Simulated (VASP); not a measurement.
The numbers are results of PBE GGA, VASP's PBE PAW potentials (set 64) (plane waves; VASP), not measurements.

Input for VASP

### INCAR
```
# general
SYSTEM=N2
PREC  =Accurate
ENCUT =400   # plane-wave cut-off (eV)
LREAL =.FALSE.   # projection in real space or not
LASPH =.TRUE.   # aspherical one-centre terms

# electronic loop
EDIFF =1E-6   # SCF stop (eV)
NELM  =100
ALGO  =Normal

# smearing
ISMEAR=0
SIGMA =0.01   # width (eV)

# functional
GGA   =PE   # PBE

# ions
ISIF  =2

# output
LWAVE =.FALSE.
LCHARG=.FALSE.
```

### KPOINTS
```
Regular mesh
0
gamma
 4 4 4
```

POSCAR:
```
N2
1
    5.5605200000     0.0000000000     0.0000000000
    0.0000000000     5.5605200000     0.0000000000
    0.0000000000     0.0000000000     5.5605200000
N
8
Direct
  0.0422360000   0.0483590000   0.0572710000
  0.9670870000   0.9383190000   0.9639270000
  0.4408690000   0.9406080000   0.5358310000
  0.5547620000   0.0642110000   0.4504830000
  0.5440260000   0.4328680000   0.9413590000
  0.4453190000   0.5552790000   0.0569810000
  0.9509060000   0.5658810000   0.4280720000
  0.0547960000   0.4544760000   0.5660750000
```

POTCAR, in this order: N (PBE.64 set). Program: vasp_std.

The resulting files:

File OSZICAR:
```
       N       E                     dE             d eps       ncg     rms          rms(c)
DAV:   1     0.250588005064E+03    0.25059E+03   -0.16499E+04  1816   0.110E+03
DAV:   2    -0.431481428677E+02   -0.29374E+03   -0.29002E+03  2319   0.291E+02
DAV:   3    -0.655243196661E+02   -0.22376E+02   -0.22304E+02  2008   0.930E+01
DAV:   4    -0.658756814759E+02   -0.35136E+00   -0.35074E+00  2727   0.115E+01
DAV:   5    -0.658799621926E+02   -0.42807E-02   -0.42765E-02  2287   0.119E+00    0.183E+01
DAV:   6    -0.610057207512E+02    0.48742E+01   -0.77821E+00  2364   0.167E+01    0.105E+01
DAV:   7    -0.600576108661E+02    0.94811E+00   -0.45436E+00  2064   0.132E+01    0.353E+00
DAV:   8    -0.600485247326E+02    0.90861E-02   -0.31121E-01  2365   0.368E+00    0.589E-01
DAV:   9    -0.600463409600E+02    0.21838E-02   -0.26326E-02  2281   0.105E+00    0.227E-01
DAV:  10    -0.600462973118E+02    0.43648E-04   -0.17354E-03  2375   0.321E-01    0.613E-02
DAV:  11    -0.600463215620E+02   -0.24250E-04   -0.37275E-04  2276   0.128E-01    0.194E-02
DAV:  12    -0.600463149328E+02    0.66292E-05   -0.23050E-05  2400   0.389E-02    0.853E-03
DAV:  13    -0.600463151992E+02   -0.26636E-06   -0.81080E-06  2352   0.198E-02
   1 F= -.60046315E+02 E0= -.60046315E+02  d E =-.335213E-34
```

File OUTCAR:
```
------------------------ aborting loop because EDIFF is reached ----------------------------------------
  FORCE on cell =-STRESS in cart. coord.  units (eV):
  Direction    XX          YY          ZZ          XY          YZ          ZX
  --------------------------------------------------------------------------------------
  Total       14.8110155     31.8736065     19.7220064     24.8574823     24.3000111     10.0590684
  in kB      138.0222799    297.0267525    183.7872822    231.6442366    226.4492221     93.7393901
  external PRESSURE =     206.2787715 kB  Pullay stress =       0.0000000 kB
  volume of cell :      171.93
      direct lattice vectors                 reciprocal lattice vectors
     5.560520000  0.000000000  0.000000000     0.179839296  0.000000000  0.000000000
     0.000000000  5.560520000  0.000000000     0.000000000  0.179839296  0.000000000
     0.000000000  0.000000000  5.560520000     0.000000000  0.000000000  0.179839296
 POSITION                                       TOTAL-FORCE (eV/Angst)
 -----------------------------------------------------------------------------------
      0.23485      0.26890      0.31846        32.739711     47.906065     40.631705
      5.37751      5.21754      5.35994       -32.753302    -47.881695    -40.665257
      2.45146      5.23027      2.97950        -8.114537     -8.800022      6.123138
      3.08477      0.35705      2.50492         8.129845      8.804451     -6.103678
      3.02507      2.40697      5.23445         2.687768     -3.332585     -3.126340
      2.47621      3.08764      0.31684        -2.666394      3.336465      3.118503
      5.28753      3.14659      2.38030         1.855938     -2.007413      2.500552
      0.30469      2.52712      3.14767        -1.879030      1.974735     -2.478622
 -----------------------------------------------------------------------------------
    total drift:                                0.000842      0.001999      0.000567
  FREE ENERGIE OF THE ION-ELECTRON SYSTEM (eV)
  ---------------------------------------------------
  free  energy   TOTEN  =       -60.0463151992 eV

  energy  without entropy=      -60.0463151992  energy(sigma->0) =      -60.04631520
```
(Selected blocks of OUTCAR.)

At this cut-off the stress carries a Pulay error, which pulls relaxed volumes low.

The structure comes from a computed database's N2 entry; how it stands against other phases isn't given here. The cell was not relaxed at this level.
